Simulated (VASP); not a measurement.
LaBi in VASP 6.6.1, single-point calculation

INCAR

```
NSW = 0
NBANDS = 20
LCHARG = .FALSE.
ISYM = 3
ENCUT = 520
LWAVE = .FALSE.
ISMEAR = -1
LREAL = .FALSE.
IBRION = -1
ISIF = 2
PREC = Accurate
EDIFF = 1E-7
LASPH = .TRUE.
GGA = PE
AMIX = 0.6
SIGMA = 0.02
NELM = 62
```

KPOINTS

```
KPOINTS created by Atomic Simulation Environment
0
Gamma
6 6 6
0 0 0
```

POSCAR

```
La Bi
 1.0000000000000000
     0.0000000000000000    3.6940207877352056    3.6940207877352056
     3.6940207877352056    0.0000000000000000    3.6940207877352056
     3.6940207877352056    3.6940207877352056    0.0000000000000000
 La  Bi
   1   1
Cartesian
  0.0000000000000000 -0.0000000000000000  0.0000000000000000
  1.8470103938676026  1.8470103938676026  1.8470103938676026
```

The recommended PBE PAW datasets give the neutral cell 26 valence electrons.

Command

```
mpirun -np 1 vasp_std
```

Q: Predict the outcome of this run.

A: VASP stopped with an error.

OSZICAR

```
N       E                     dE             d eps       ncg     rms          rms(c)
DAV:   1     0.287403950716E+03    0.28740E+03   -0.11000E+04   640   0.160E+03
DAV:   2     0.263377645096E+02   -0.26107E+03   -0.25212E+03   852   0.325E+02
DAV:   3    -0.775556926495E+01   -0.34093E+02   -0.33558E+02   748   0.169E+02
DAV:   4    -0.100538713054E+02   -0.22983E+01   -0.22889E+01  1156   0.384E+01
DAV:   5    -0.101270774643E+02   -0.73206E-01   -0.73172E-01  1056   0.535E+00
```

Standard output (part)

```
POSCAR found type information on POSCAR LaBi
 POSCAR found :  2 types and       2 ions
 LDA part: xc-table for (Slater+PW92), standard interpolation
 POSCAR, INCAR and KPOINTS ok, starting setup
 WAVECAR not read
 entering main loop
|                     _     ____    _    _    _____     _                     |
|                    | |   | |_) | | |  | | | |  __    | |                    |
|                    |_|   |  _ <  | |  | | | | |_ |   |_|                    |
|                     _    | |_) | | |__| | | |__| |    _                     |
|     internal error in CHECK_FULL_KPOINTS: KPOINTS_FULL not properly         |
|     initialised                                                             |
|     If you are not a developer, you should not encounter this problem.      |
|     Please submit a bug report.                                             |
```

Timing: the VASP run behind this (2 atoms in its input) lasted 6 s of wall time on one MPI rank of Intel Xeon 6975P-C. The host was shared with other jobs.
